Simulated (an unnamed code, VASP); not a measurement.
# Te2Mo (2H-MoTe2 4 layers, 2H (AA')) in two plane-wave programs, part 2 of 2

Aim: how closely do two programs agree when they are given the same cell, functional and k mesh? The cell is taken from a series of runs on this material, whose earlier steps may have relaxed, scaled, displaced or heated it; both programs get it as it stands.

VASP 6.6.1 and the unnamed code.

So far: Starting point; VASP: single point, PBE with D3(BJ).

**3. The unnamed code: single point, PBE with D3(BJ)**

Level of this step: the unnamed code beside VASP: Kohn-Sham DFT, plane waves, PBE with D3(BJ) (unnamed code).

The unnamed code runs on its PAW soft_1 files.

The same cell, functional, mesh and smearing now go to the unnamed code, which takes its cutoff from its data sets.

The input, input.yaml:

```yaml
crystal:
  lattice:
    - [3.4986606463, 0.0, 0.0]
    - [-1.7493303232, 3.0299289989, 0.0]
    - [0.0, 0.0, 42.1860589958]
  atoms:
    - { symbol: Te, position: [0.3333333333, 0.6666666667, 0.2133406204] }
    - { symbol: Mo, position: [0.0, 0.0, 0.2564076188] }
    - { symbol: Te, position: [0.3333333333, 0.6666666667, 0.2995223112] }
    - { symbol: Te, position: [0.0, 0.0, 0.3757953586] }
    - { symbol: Mo, position: [0.3333333333, 0.6666666667, 0.418850021] }
    - { symbol: Te, position: [0.0, 0.0, 0.4619067288] }
    - { symbol: Te, position: [0.3333333333, 0.6666666667, 0.5380932712] }
    - { symbol: Mo, position: [0.0, 0.0, 0.581149979] }
    - { symbol: Te, position: [0.3333333333, 0.6666666667, 0.6242046414] }
    - { symbol: Te, position: [0.0, 0.0, 0.7004776888] }
    - { symbol: Mo, position: [0.3333333333, 0.6666666667, 0.7435923812] }
    - { symbol: Te, position: [0.0, 0.0, 0.7866593796] }
kpoints:
  mp_grid: { grid: [18, 18, 1] }
  band_path:
    path: [[0, 0, 0], [0.5, 0, 0], [0.33333333, 0.33333333, 0], [0, 0, 0]]
    npoints: 16
hamiltonian:
  xc: pbe
  dispersion: d3bj
  pseudopotentials: { kind: paw, paw: { folder: soft_1 } }
scf:
  occupations: { method: fermi_dirac, width: 0.02585 }
  convergence: { dr2_threshold: 1.0e-10 }
efield:
  axis: 3
  dipole_correction: true
  ramp_position: 0.97
  ramp_width: 0.06
  amplitude: 0
output:
  dos: { projected: true, e_range: [-6, 5] }
  write_potential: true
  write_density: true
  volumetric_format: npy
  elf: true
```

Launch:

```
> dft run input.yaml --threads 4 --pin off --max-ram 12288MiB --backend cpu --events-out ev --progress --plain --runs-dir out
```

Numbers of over 12 decimals in the logs are rounded to 6 here.

The log of the run:

```text
Engine: dft, x86_64-unknown-linux-gnu
Pseudopotentials: kind: paw
Pseudopotential: Te, paw, valence charge 16, recommended cutoff 420 eV (normal), soft_1/Te.paw
Pseudopotential: Mo, paw, valence charge 14, recommended cutoff 420 eV (normal), soft_1/Mo.paw
Functional definition: PBE
  parameter kappa = 0.804
  parameter beta = 0.066725
  exchange = pbe_x(kappa = kappa, mu = beta*pi^2/3)
  correlation = pbe_c(beta = beta)
Crystal: 12 atoms, lattice volume = 447.201 Å³
Basis set: ecut = 420 eV, 8703 PW (Γ)
Bands: 111, of which v1, the nominal top of the filled ones, is band 92 counted from 1 (91 counted from 0)
Symmetry: 6 space group operations
k-points: 37 of 324 (time reversal used)
Non-local potential: Te, projectors of the file, l = 0: 2, l = 1: 2, l = 2: 2, l = 3: 1
Non-local potential: Mo, projectors of the file, l = 0: 3, l = 1: 2, l = 2: 2, l = 3: 1
PAW form: soft (Blöchl's): semilocal exchange-correlation on the pseudo side does not see the compensation charge
PAW one-centre angular grid: Te, 590 points (default); XC on 64 Gauss nodes
PAW one-centre angular grid: Mo, 590 points (default); XC on 64 Gauss nodes
Initial density: superposition of atomic densities (neutral atoms: chi_scale 0, normalization atom)
Initial wavefunctions: pseudopotential atomic-orbital guess
Functional: x = pbe(κ = 0.804, μ = 0.219515), c = pbe(β = 0.066725)
SCF iter   1: F=—  HF=-75676.226452 eV  |F-HF|=—  |Δ(HF+E_count)|=         —  Δρ=3.98e-2  dr2=9.48e0  ethr=3.10e-3  p=0.000 e·Å  D=2.86e-13 V/Å  ΔV_dip=-0.00 eV  dr2_dipole=8.26e-11  V_vac-E_F(+/−)=5.02/5.02 eV  ⟨swp⟩=8.5  Hψ=17373  notcnv=0  defer=20
efield: sawtooth ramp at fractional position 0.9700 (set: `efield.ramp_position`, or a place that a band, a saddle search or an elastic batch's reference lends), width 0.0600; the density the first Hamiltonian is built on has a dipole p = 0.000 e·Å; the dipole correction subtracts the counter field D = 2.86e-13 V/Å, which shifts the + side's vacuum level by -0.00 eV against the − side's; the planar-averaged density in the ramp window peaks in size at 4.4e-7 e/Å³
preconditioner: auto → Resta (q_TF=auto, 2.353 Å⁻¹)  ε∞=4.8  [insulator: Δε(μ)=0.685 eV  Ē_g=7.630 eV  σ=0.026 eV  W_gap=1.00  n_scr=120 (ndim 8)  ℏωp=14.9 eV  f_vac=0.345  D(μ)=0.00/eV (n_scr^D=0)  ε∞_Penn≈4.8  vacuum switching on, ρ_ref=4.2e-3 e/Å³]
SCF iter   2: F=—  HF=-75674.469242 eV  |F-HF|=—  |Δ(HF+E_count)|=    1.76e0  Δρ=1.71e-2  dr2=5.15e0  ethr=3.10e-3  p=-0.000 e·Å  D=-7.97e-6 V/Å  ΔV_dip=0.00 eV  dr2_dipole=1.68e-8  V_vac-E_F(+/−)=5.24/5.24 eV  ⟨swp⟩=3.0  Hψ=7095  notcnv=0  defer=398
SCF iter   3: F=—  HF=-75673.938759 eV  |F-HF|=—  |Δ(HF+E_count)|=   5.30e-1  Δρ=1.23e-2  dr2=7.80e-1  ethr=2.80e-3  p=0.000 e·Å  D=3.70e-6 V/Å  ΔV_dip=-0.00 eV  dr2_dipole=3.63e-8  V_vac-E_F(+/−)=4.72/4.72 eV  ⟨swp⟩=2.5  Hψ=4988  notcnv=0  defer=398
SCF iter   4: F=—  HF=-75673.797613 eV  |F-HF|=—  |Δ(HF+E_count)|=   1.41e-1  Δρ=4.98e-3  dr2=1.41e-1  ethr=4.24e-4  p=-0.000 e·Å  D=-2.11e-5 V/Å  ΔV_dip=0.00 eV  dr2_dipole=1.41e-7  V_vac-E_F(+/−)=4.59/4.59 eV  ⟨swp⟩=2.1  Hψ=5751  notcnv=0  defer=405
SCF iter   5: F=—  HF=-75673.767798 eV  |F-HF|=—  |Δ(HF+E_count)|=   2.98e-2  Δρ=1.21e-3  dr2=1.34e-2  ethr=7.68e-5  p=0.000 e·Å  D=6.16e-5 V/Å  ΔV_dip=-0.00 eV  dr2_dipole=1.56e-6  V_vac-E_F(+/−)=4.38/4.39 eV  ⟨swp⟩=2.5  Hψ=5244  notcnv=0  defer=405
SCF iter   6: F=—  HF=-75673.766256 eV  |F-HF|=—  |Δ(HF+E_count)|=   1.54e-3  Δρ=4.78e-4  dr2=5.87e-3  ethr=7.29e-6  p=-0.000 e·Å  D=-7.22e-5 V/Å  ΔV_dip=0.00 eV  dr2_dipole=2.29e-6  V_vac-E_F(+/−)=4.39/4.39 eV  ⟨swp⟩=2.5  Hψ=5654  notcnv=0  defer=405
SCF iter   7: F=—  HF=-75673.766044 eV  |F-HF|=—  |Δ(HF+E_count)|=   2.12e-4  Δρ=1.06e-4  dr2=2.17e-4  ethr=3.19e-6  p=0.000 e·Å  D=1.89e-5 V/Å  ΔV_dip=-0.00 eV  dr2_dipole=2.13e-7  V_vac-E_F(+/−)=4.33/4.33 eV  ⟨swp⟩=2.0  Hψ=4617  notcnv=0  defer=405
SCF iter   8: F=—  HF=-75673.766106 eV  |F-HF|=—  |Δ(HF+E_count)|=   6.19e-5  Δρ=1.71e-4  dr2=5.56e-4  ethr=1.18e-7  p=-0.000 e·Å  D=-7.32e-5 V/Å  ΔV_dip=0.00 eV  dr2_dipole=2.27e-6  V_vac-E_F(+/−)=4.30/4.30 eV  ⟨swp⟩=2.9  Hψ=5945  notcnv=0  defer=405
SCF iter   9: F=—  HF=-75673.766065 eV  |F-HF|=—  |Δ(HF+E_count)|=   4.05e-5  Δρ=3.09e-5  dr2=2.73e-5  ethr=1.18e-7  p=-0.000 e·Å  D=-2.68e-6 V/Å  ΔV_dip=0.00 eV  dr2_dipole=2.44e-9  V_vac-E_F(+/−)=4.30/4.30 eV  ⟨swp⟩=2.0  Hψ=4699  notcnv=0  defer=405
SCF iter  10: F=—  HF=-75673.766065 eV  |F-HF|=—  |Δ(HF+E_count)|=   6.42e-8  Δρ=1.77e-5  dr2=1.80e-5  ethr=1.48e-8  p=-0.000 e·Å  D=-3.75e-6 V/Å  ΔV_dip=0.00 eV  dr2_dipole=6.41e-9  V_vac-E_F(+/−)=4.30/4.30 eV  ⟨swp⟩=2.2  Hψ=4746  notcnv=0  defer=405
SCF iter  11: F=—  HF=-75673.766064 eV  |F-HF|=—  |Δ(HF+E_count)|=   1.49e-6  Δρ=5.46e-6  dr2=2.61e-7  ethr=9.76e-9  p=-0.000 e·Å  D=-4.96e-7 V/Å  ΔV_dip=0.00 eV  dr2_dipole=9.52e-11  V_vac-E_F(+/−)=4.30/4.30 eV  ⟨swp⟩=2.0  Hψ=4659  notcnv=0  defer=405
[...]
SCF iter  16: F=—  HF=-75673.766333 eV  |F-HF|=—  |Δ(HF+E_count)|=  5.53e-10  Δρ=2.99e-7  dr2=1.35e-9  ethr=1.00e-12  p=-0.000 e·Å  D=-6.07e-7 V/Å  ΔV_dip=0.00 eV  dr2_dipole=1.33e-10  V_vac-E_F(+/−)=4.30/4.30 eV  ⟨swp⟩=2.0  Hψ=4889  notcnv=0  defer=405
SCF iter  17: F=-75673.766333 eV  HF=-75673.766333 eV  |F-HF|=2.18e-10  |Δ(HF+E_count)|=  3.93e-10  Δρ=5.19e-8  dr2=2.39e-11  ethr=1.00e-12  p=0.000 e·Å  D=5.66e-8 V/Å  ΔV_dip=-0.00 eV  dr2_dipole=1.29e-12  V_vac-E_F(+/−)=4.30/4.30 eV  ⟨swp⟩=12.5  Hψ=17685  notcnv=0
SCF 1 converged in 17 iterations: F = -75673.766333 eV  dr2 = 2.39e-11
  greatest PAW one-centre occupation: 0.999 electrons in one spin orbital (limit 2), on the Mo atom at site 10 (counted from 0), in its partial waves of l = 0
NSCF: frozen V_eff on 49 k-points
efield: sawtooth ramp at fractional position 0.9700 (kept from the solve that this one continues, or follows in the run), width 0.0600; the density the first Hamiltonian is built on has a dipole p = 0.000 e·Å; the dipole correction subtracts the counter field D = 5.66e-8 V/Å, which shifts the + side's vacuum level by -0.00 eV against the − side's; the planar-averaged density in the ramp window peaks in size at 5.5e-7 e/Å³
WARN: The output density's exchange-correlation potential varies sharply where the density is thin. Do not read a vacuum level from v_tot or v_xc, or from such a field of the output density. On a cell that repeats whose density bears no net charge and no dipole along the vacuum's axis use v_es (v_loc + v_h of the components); under efield.dipole_correction with no amplitude use v_es + v_field, which holds any externa [...]
SCF converged after 17 iterations
Free energy (F): -75673.766333 eV
Harris-Foulkes:  -75673.766333 eV  (|F-HF|=2.18e-10)
Internal energy: -75673.766333 eV  (E = F + TS)
E sigma→0 (E₀):  -75673.766333 eV
Entropy (-TS):   -0.000000 eV (-0.000 meV/atom)
Fermi energy:    7.186246 eV
Dipole field:    D = -0.000001 V/Å  (p = -0.000002 e·Å, saw-weighted, corrected)
Work function:   Φ+ = 4.2979 eV   Φ− = 4.2979 eV
Levels:          The Fermi level and band energies are counted from a zero that moves with the ramp; work functions are not
--- Per-component energies (eV) ---
  E_band       = -3331.649391
  E_kinetic    = 3074.666814
  E_local      = -277162.076127  (includes V_loc(G=0)·N_el)
  E_nonlocal   = 1130.304815
  E_hartree    = 137569.802913
  E_xc         = -1686.031845
  E_vxc        = -1696.677350  (∫ρ·V_xc dr)
  E_paw        = -50224.607894  (= ΣΔE_a)
  E_vpaw       = -3817.472319  (= ΣTr[D̂ρ^β])
  E_aug_tail   = 0.000937  (compensation charges beyond the density's cutoff)
  E_efield     = 0.000000  (sawtooth field / dipole correction)
  E_vefield    = 0.000000  (∫n·V_field dr)
  E_ewald      = 111630.343938
  E_disp       = -6.169884  (pairwise vdW)
  E_smearing   = -0.000000  (= −TS)
  E_closure    = -0.000000  (closes the sum)
  Σ components = -75673.766333   (vs F -75673.766333, Δ=0.00e0)
--- Band table (eV; the first three rows and the last of 37) ---
  k-point 0: bands = [... 88 lower, 5.8510, 6.7425, 6.8123, 6.8503, 9.7340, 9.7340, 9.7671, 9.7671, ... 15 higher]
  k-point 1: bands = [... 88 lower, 5.9311, 6.7881, 6.8010, 6.8096, 9.5400, 9.5708, 9.6218, 9.6978, ... 15 higher]
  k-point 2: bands = [... 88 lower, 5.9776, 6.6617, 6.7052, 6.7792, 9.2038, 9.2095, 9.2175, 9.2511, ... 15 higher]
  k-point 36: bands = [... 88 lower, 6.4964, 6.5678, 6.6653, 6.7474, 7.8505, 7.8505, 7.8613, 7.8613, ... 15 higher]
```

Run time: 83 s. Hardware: 4 threads of Intel Xeon Platinum 8488C (Sapphire Rapids), shared host; peak memory 2.7 GiB.

**4. Differences**

Known differences besides the potentials themselves: the data sets hold 184 valence electrons in the unnamed code (on its PAW soft_1 files) and 104 in VASP; the cutoff is 420 eV in the unnamed code and 400 eV in VASP. Total energies have different zeros and are not compared.

Both answers:

| quantity | unnamed code | VASP | difference |
| --- | --- | --- | --- |
| gap on the k mesh (eV) | 0.692 | 0.686 | +0.006 |

A gap on the mesh is an upper bound, since the band edges may lie between its points. Where the cell holds vacuum, a pressure given here is an average over it and none of the material.

**5. What came out**

| Property | Result |
| --- | --- |
| difference in gap on the k mesh (single point, PBE with D3(BJ)) | 0.0057 eV |

**Reading.** The difference in gap on the k mesh is 0.0057 eV (single point, PBE with D3(BJ)), within the 0.08 eV picked in this series as the mark of a large difference. The data sets hold unlike numbers of valence electrons (184 in the unnamed code and 104 in VASP), so part of the differences may come from the potentials. How closely two codes agree says nothing of how well the functional describes the real material.

[Lines on the potential files, build, host, timing and source positions are cut from VASP's logs without a mark.]

[Logs are printed without paths, hosts, clocks, repeated set-up lines and the standing remarks that a program may print on its own settings, such as how far it seeks lower states.]

[Hosts, paths, dates, database ids (printed as entryN), source tags and the programs' standing remarks are cut or masked in the printed files.]

[VASP runs that did not converge can be left out without a line of their own.]
